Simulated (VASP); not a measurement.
All values below come from PBE GGA, VASP's PBE PAW potentials (set 64) (plane waves; VASP 6.6.1).

VASP ran on this input.

### POSCAR
```
B in layer 2 of a Ge(100) film
1
    8.1458700000     0.0000000000     0.0000000000
    0.0000000000     8.1458700000     0.0000000000
    0.0000000000     0.0000000000    31.3220000000
Ge B H
43 1 16
Direct
  0.0000107786   0.9999825109   0.2702047694
  0.2500050633   0.9999926896   0.3153936705
  0.2499657006   0.2504173428   0.3614935747
  0.9995720148   0.2495488600   0.4072034341
  0.0008063357   0.9999739666   0.4538220163
  0.2499705450   0.0000055020   0.5004242566
  0.2500216609   0.2501169062   0.5470510553
  0.0040019610   0.2417931184   0.5947905609
  0.0295039016   0.0001012552   0.6450487934
  0.2505272690   0.2217196430   0.7240924538
  0.9999379993   0.4999847595   0.2702491036
  0.2500231491   0.4999872533   0.3152163939
  0.2499929915   0.7495784559   0.3614946192
  0.9995906913   0.7504062951   0.4072117987
  0.9992977821   0.4999728538   0.4537117641
  0.2500877625   0.4999650002   0.4998466118
  0.2500159176   0.7499407130   0.5470536494
  0.0037695021   0.7583123617   0.5948068819
  0.0046719110   0.5002370225   0.6389111788
  0.2503088337   0.5005868821   0.6862844032
  0.2504839376   0.7784313182   0.7240852667
  0.5000502184   0.9999846019   0.2702103020
  0.7500275330   0.9999757566   0.3152996121
  0.7500420469   0.2501206549   0.3612984080
  0.5003378360   0.2495111624   0.4071792627
  0.4992967835   0.0000275979   0.4538283829
  0.7499898206   0.9999931195   0.4996090568
  0.7499110061   0.2457326966   0.5483853938
  0.4961424014   0.2420010174   0.5947225190
  0.4696961337   0.0000232784   0.6452380711
  0.7505463748   0.0000576938   0.6835851589
  0.7503343920   0.2483798205   0.7300442392
  0.5001391322   0.4999811001   0.2702511325
  0.7500285226   0.4999821985   0.3152567412
  0.7500265920   0.7498467402   0.3613037580
  0.5003341885   0.7503968007   0.4071906706
  0.5007322763   0.4999664616   0.4536636790
  0.7500083951   0.5002197710   0.5016845297
  0.7499296187   0.7545067204   0.5484517628
  0.4963631466   0.7581405321   0.5947168230
  0.4954781819   0.5001151898   0.6389036485
  0.7500066472   0.4999675917   0.6843531194
  0.7503177896   0.7516012905   0.7300270053
  0.2511142194   0.0005799633   0.6854959390
  0.0000650909   0.1502713846   0.2402641384
  0.0000667686   0.8496999698   0.2402643383
  0.3949856850   0.2382689522   0.7556410930
  0.1052055875   0.2377727297   0.7555078346
  0.0000320906   0.6501622766   0.2402790722
  0.0000322379   0.3498078880   0.2402790520
  0.3951632827   0.7619573645   0.7556552267
  0.1051360500   0.7624579545   0.7555027714
  0.4999666592   0.1502693651   0.2402668026
  0.4999636781   0.8497028207   0.2402674836
  0.9010619892   0.2516367853   0.7593975146
  0.5987831310   0.2516223593   0.7594649427
  0.4999997574   0.6501596921   0.2402810161
  0.4999989996   0.3498079330   0.2402799564
  0.9010221285   0.7483406697   0.7593765128
  0.5987808984   0.7483503853   0.7594537727
```

### KPOINTS
```
Automatic
0
gamma
  3 3 1
0 0 0
```

INCAR:
```
# general
SYSTEM  = B in layer 2 of a Ge(100) film
PREC    = Normal
ENCUT   = 450   # plane-wave cut-off (eV)
LREAL   = Auto   # projection in real space or not
LASPH   = T   # aspherical one-centre terms
SYMPREC = 1E-4

# electronic loop
EDIFF   = 1E-6
NELM    = 100   # most electronic steps
NELMIN  = 4
ALGO    = Normal   # blocked Davidson
LMAXMIX = 4

# smearing
ISMEAR  = 0   # Gaussian
SIGMA   = 0.05   # width (eV)

# functional
GGA     = PE   # PBE

# spin
ISPIN   = 2   # spin-polarised
MAGMOM  = 60*0.0167
NUPDOWN = 1

# output
LWAVE   = F
LCHARG  = F
LORBIT  = 11
LVHAR   = T

# other
LDIPOL  = T
IDIPOL  = 3
DIPOL   = 0.5 0.5 0.5
```

POTCAR, in this order: Ge B H (PBE.64 set). Program: vasp_std. Read from the step before: WAVECAR.

What VASP printed:

### OUTCAR
```
 ion  position               nearest neighbor table
   1  0.000  1.000  0.270-  46 1.54  45 1.54  23 2.48   2 2.48
   2  0.250  1.000  0.315-   1 2.48  22 2.48  13 2.50   3 2.50
   3  0.250  0.250  0.361-  25 2.49   4 2.49  12 2.50   2 2.50
   4  1.000  0.250  0.407-  24 2.49   3 2.49   5 2.50  15 2.51
   5  0.001  1.000  0.454-  27 2.50   6 2.50  14 2.50   4 2.50
   6  0.250  0.000  0.500-   5 2.50  26 2.50  17 2.51   7 2.51
   7  0.250  0.250  0.547-  29 2.50   8 2.50   6 2.51  16 2.52
   8  0.004  0.242  0.595-   7 2.50  19 2.52   9 2.53  28 2.53
   9  0.030  0.000  0.645-  44 2.21   8 2.53  18 2.53  31 2.57
  10  0.251  0.222  0.724-  47 1.54  48 1.54  44 2.17  20 2.56
  11  1.000  0.500  0.270-  50 1.54  49 1.54  34 2.48  12 2.48
  12  0.250  0.500  0.315-  11 2.48  33 2.48   3 2.50  13 2.50
  13  0.250  0.750  0.361-  36 2.49  14 2.49  12 2.50   2 2.50
  14  1.000  0.750  0.407-  35 2.49  13 2.49   5 2.50  15 2.51
  15  0.999  0.500  0.454-  16 2.50  14 2.51   4 2.51  38 2.53
  16  0.250  0.500  0.500-  37 2.50  15 2.50   7 2.52  17 2.52
  17  0.250  0.750  0.547-  40 2.50  18 2.50   6 2.51  16 2.52
  18  0.004  0.758  0.595-  17 2.50  19 2.52  39 2.53   9 2.53
  19  0.005  0.500  0.639-  20 2.49  18 2.52  42 2.52   8 2.52
  20  0.250  0.501  0.686-  41 2.49  19 2.49  21 2.55  10 2.56
  21  0.250  0.778  0.724-  51 1.54  52 1.55  44 2.18  20 2.55
  22  0.500  1.000  0.270-  54 1.54  53 1.54  23 2.48   2 2.48
  23  0.750  1.000  0.315-  22 2.48   1 2.48  35 2.50  24 2.50
  24  0.750  0.250  0.361-   4 2.49  25 2.49  34 2.49  23 2.50
  25  0.500  0.250  0.407-  24 2.49   3 2.49  26 2.50  37 2.51
  26  0.499  0.000  0.454-  27 2.50   6 2.50  25 2.50  36 2.50
  27  0.750  1.000  0.500-  26 2.50   5 2.50  39 2.52  28 2.52
  28  0.750  0.246  0.548-  27 2.52  29 2.53   8 2.53  38 2.54
  29  0.496  0.242  0.595-   7 2.50  41 2.52  28 2.53  30 2.54
  30  0.470  0.000  0.645-  44 2.18  40 2.54  29 2.54  31 2.58
  31  0.751  0.000  0.684-  32 2.49  43 2.49   9 2.57  30 2.58
  32  0.750  0.248  0.730-  55 1.53  56 1.54  31 2.49  42 2.50
  33  0.500  0.500  0.270-  58 1.54  57 1.54  34 2.48  12 2.48
  34  0.750  0.500  0.315-  33 2.48  11 2.48  24 2.49  35 2.49
  35  0.750  0.750  0.361-  14 2.49  36 2.49  34 2.49  23 2.50
  36  0.500  0.750  0.407-  35 2.49  13 2.49  26 2.50  37 2.51
  37  0.501  0.500  0.454-  16 2.50  36 2.51  25 2.51  38 2.53
  38  0.750  0.500  0.502-  15 2.53  37 2.53  39 2.54  28 2.54
  39  0.750  0.755  0.548-  27 2.52  40 2.52  18 2.53  38 2.54
...
```

**OSZICAR**
```
       N       E                     dE             d eps       ncg     rms          rms(c)
DAV:   1    -0.247322837228E+03   -0.24732E+03   -0.64760E-04  3808   0.917E-02    0.212E-02
DAV:   2    -0.247322955391E+03   -0.11816E-03   -0.27816E-03  3810   0.201E-01    0.323E-02
DAV:   3    -0.247322703802E+03    0.25159E-03   -0.89119E-04  3680   0.116E-01    0.424E-03
DAV:   4    -0.247322705040E+03   -0.12378E-05   -0.39376E-05  3144   0.122E-02    0.389E-03
DAV:   5    -0.247322704995E+03    0.44619E-07   -0.48581E-06  3000   0.427E-03
   1 F= -.24732270E+03 E0= -.24731973E+03  d E =-.595437E-02  mag=     1.0000
```

File OUTCAR:
```
------------------------ aborting loop because EDIFF is reached ----------------------------------------
  FORCE on cell =-STRESS in cart. coord.  units (eV):
  Direction    XX          YY          ZZ          XY          YZ          ZX
  --------------------------------------------------------------------------------------
  Total        3.3902112      0.2859214     -4.2401695      0.0127766     -0.0015648      0.0678737
  in kB        2.6134422      0.2204107     -3.2686571      0.0098492     -0.0012062      0.0523224
  external PRESSURE =      -0.1449347 kB  Pullay stress =       0.0000000 kB
  volume of cell :     2078.38
      direct lattice vectors                 reciprocal lattice vectors
     8.145870000  0.000000000  0.000000000     0.122761596  0.000000000  0.000000000
     0.000000000  8.145870000  0.000000000     0.000000000  0.122761596  0.000000000
     0.000000000  0.000000000 31.322000000     0.000000000  0.000000000  0.031926441
 POSITION                                       TOTAL-FORCE (eV/Angst)
 -----------------------------------------------------------------------------------
      0.00009      8.14573      8.46335         0.005226     -0.001043      0.182892
      2.03651      8.14581      9.87876         0.000662     -0.001392     -0.004018
      2.03619      2.03987     11.32270        -0.004488      0.013363     -0.102529
      8.14238      2.03279     12.75443         0.005652      0.017284      0.108783
      0.00657      8.14566     14.21461        -0.022332     -0.001204     -0.073066
      2.03623      0.00004     15.67429         0.006074      0.000903      0.059818
      2.03664      2.03742     17.13473        -0.003273      0.030614     -0.035781
      0.03260      1.96962     18.63003        -0.076559      0.120605      0.001674
      0.24033      0.00082     20.20422         0.059143     -0.003613      0.169477
      2.04076      1.80610     22.68002        -0.025212     -0.141155     -0.314029
      8.14536      4.07281      8.46474         0.002813     -0.001693      0.164211
      2.03666      4.07283      9.87321         0.000910     -0.000101      0.021064
      2.03641      6.10597     11.32273        -0.004736     -0.015530     -0.101857
      8.14254      6.11271     12.75469         0.010983     -0.018121      0.104622
      8.14015      4.07271     14.21116        -0.040366     -0.000213      0.056919
      2.03718      4.07265     15.65620        -0.003881      0.007527      0.094249
      2.03660      6.10892     17.13481        -0.004543     -0.034384     -0.028295
      0.03071      6.17711     18.63054        -0.044479     -0.105448      0.002953
      0.03806      4.07487     20.01198        -0.107878     -0.015457     -0.045193
      2.03898      4.07772     21.49580        -0.005874     -0.012331      0.086200
      2.04041      6.34100     22.67980        -0.007438      0.205725     -0.302368
      4.07334      8.14574      8.46353        -0.006041     -0.000824      0.183649
      6.10963      8.14567      9.87581         0.001690     -0.001742     -0.010034
      6.10975      2.03745     11.31659        -0.003719     -0.021636     -0.105389
      4.07569      2.03249     12.75367        -0.002103      0.015055      0.105282
      4.06721      0.00022     14.21481         0.011524     -0.004338     -0.077737
      6.10932      8.14581     15.64875         0.005013      0.003305      0.201698
      6.10868      2.00171     17.17653         0.013629     -0.031984      0.018945
      4.04151      1.97131     18.62790         0.057158      0.085244      0.036493
      3.82608      0.00019     20.21015         0.072326      0.006421      0.063586
      6.11385      0.00047     21.41125        -0.048086     -0.000705      0.004923
      6.11213      2.02327     22.86645        -0.082289      0.036567     -0.324888
      4.07407      4.07278      8.46481        -0.002642     -0.001725      0.164674
      6.10963      4.07279      9.87447         0.002319     -0.000815      0.004656
      6.10962      6.10815     11.31676        -0.002831      0.018025     -0.103292
      4.07566      6.11263     12.75403        -0.003859     -0.014669      0.107232
      4.07890      4.07266     14.20965         0.049586      0.010509      0.060512
      6.10947      4.07473     15.71376        -0.004102      0.001851      0.111524
      6.10883      6.14611     17.17861         0.010189      0.025009     -0.017517
      4.04331      6.17571     18.62772         0.031128     -0.089996      0.041234
      4.03610      4.07387     20.01174         0.118287      0.002361     -0.064810
      6.10946      4.07267     21.43531         0.005748      0.005319      0.038846
      6.11199      6.12245     22.86591        -0.085358     -0.036403     -0.332242
      2.04554      0.00472     21.47110        -0.090346     -0.040288     -0.211878
      0.00053      1.22409      7.52555         0.001008      0.096579     -0.085634
      0.00054      6.92155      7.52556         0.001211     -0.098482     -0.086010
      3.21750      1.94091     23.66819         0.218603     -0.092173      0.057650
      0.85699      1.93687     23.66402        -0.189879     -0.097228      0.030806
      0.00026      5.29614      7.52602        -0.002198      0.100363     -0.085888
      0.00026      2.84949      7.52602        -0.002170     -0.101779     -0.086009
      3.21895      6.20681     23.66863         0.196298      0.093273      0.042971
      0.85642      6.21088     23.66386        -0.187189      0.096123      0.031355
      4.07266      1.22407      7.52564        -0.001882      0.096306     -0.085330
      4.07264      6.92157      7.52566        -0.002088     -0.098132     -0.085499
      7.33993      2.04980     23.78585         0.207140      0.023043      0.177346
      4.87761      2.04968     23.78796        -0.119709      0.016618      0.112202
      4.07293      5.29612      7.52608         0.001410      0.100343     -0.085680
      4.07293      2.84949      7.52605         0.001438     -0.101834     -0.085890
      7.33961      6.09589     23.78519         0.210648     -0.024344      0.179928
      4.87759      6.09596     23.78761        -0.120267     -0.017555      0.112490
 -----------------------------------------------------------------------------------
    total drift:                                0.032569      0.040650     -0.468211
  FREE ENERGIE OF THE ION-ELECTRON SYSTEM (eV)
  ---------------------------------------------------
  free  energy   TOTEN  =      -247.3227049954 eV

  energy  without entropy=     -247.3167506206  energy(sigma->0) =     -247.31972781

 total charge

# of ion       s       p       d       tot
------------------------------------------
    1        1.103   1.373   0.082   2.558
    2        1.122   1.233   0.053   2.407
    3        1.129   1.212   0.055   2.396
    4        1.133   1.206   0.054   2.393
    5        1.135   1.201   0.053   2.389
    6        1.137   1.196   0.053   2.386
    7        1.137   1.194   0.053   2.384
    8        1.139   1.179   0.051   2.369
    9        1.133   1.155   0.057   2.345
   10        1.096   1.352   0.088   2.536
   11        1.103   1.375   0.082   2.560
   12        1.122   1.236   0.053   2.411
   13        1.129   1.212   0.055   2.396
   14        1.133   1.206   0.054   2.393
   15        1.136   1.191   0.052   2.379
   16        1.137   1.189   0.052   2.379
   17        1.137   1.193   0.052   2.383
   18        1.139   1.180   0.051   2.369
   19        1.134   1.192   0.052   2.379
   20        1.130   1.193   0.048   2.371
   21        1.095   1.351   0.088   2.534
   22        1.103   1.373   0.082   2.558
   23        1.122   1.236   0.053   2.411
   24        1.129   1.214   0.055   2.398
...
```
(Selected blocks of OUTCAR.)

### OUTCAR
```
 val. band max:       -0.5853628221   @ k =   0.0000   0.0000   0.0000

 cond. band min:      -0.9391399163   @ k =   0.3333   0.0000   0.0000


 Fermi energy:        -0.3825864367

 spin component 1

 k-point     1 :       0.0000    0.0000    0.0000
  band No.  band energies     occupation
      1     -12.6784      1.00000
      2     -12.2866      1.00000
      3     -11.8257      1.00000
      4     -11.2175      1.00000
      5     -11.1557      1.00000
      6     -11.0465      1.00000
      7     -11.0246      1.00000
      8     -10.9929      1.00000
      9     -10.9275      1.00000
     10     -10.8336      1.00000
     11     -10.7749      1.00000
     12     -10.6658      1.00000
     13     -10.5863      1.00000
     14     -10.4784      1.00000
     15     -10.3888      1.00000
     16     -10.3884      1.00000
     17      -9.8662      1.00000
     18      -9.5577      1.00000
     19      -9.4961      1.00000
     20      -9.1834      1.00000
     21      -9.1662      1.00000
     22      -9.1517      1.00000
     23      -9.1102      1.00000
     24      -9.0517      1.00000
     25      -9.0447      1.00000
     26      -8.9620      1.00000
     27      -8.8872      1.00000
     28      -8.7818      1.00000
     29      -8.5278      1.00000
     30      -8.4073      1.00000
     31      -7.7960      1.00000
     32      -7.6586      1.00000
     33      -7.6212      1.00000
     34      -7.5892      1.00000
     35      -7.3604      1.00000
     36      -7.3112      1.00000
     37      -7.1698      1.00000
     38      -7.1584      1.00000
     39      -7.1416      1.00000
     40      -6.9733      1.00000
     41      -6.5010      1.00000
     42      -6.2955      1.00000
     43      -6.1606      1.00000
     44      -5.7840      1.00000
     45      -5.6928      1.00000
     46      -5.5300      1.00000
     47      -4.9277      1.00000
     48      -4.4780      1.00000
     49      -4.4450      1.00000
...
```

This is a single-point run at fixed atoms and cell: the electronic loop converged, but the geometry is not relaxed at these settings, with forces up to 0.37 eV/Å.  At this cut-off the stress carries a Pulay error, which pulls relaxed volumes low.

The cell is a thin slab with vacuum, built from Ge (diamond).
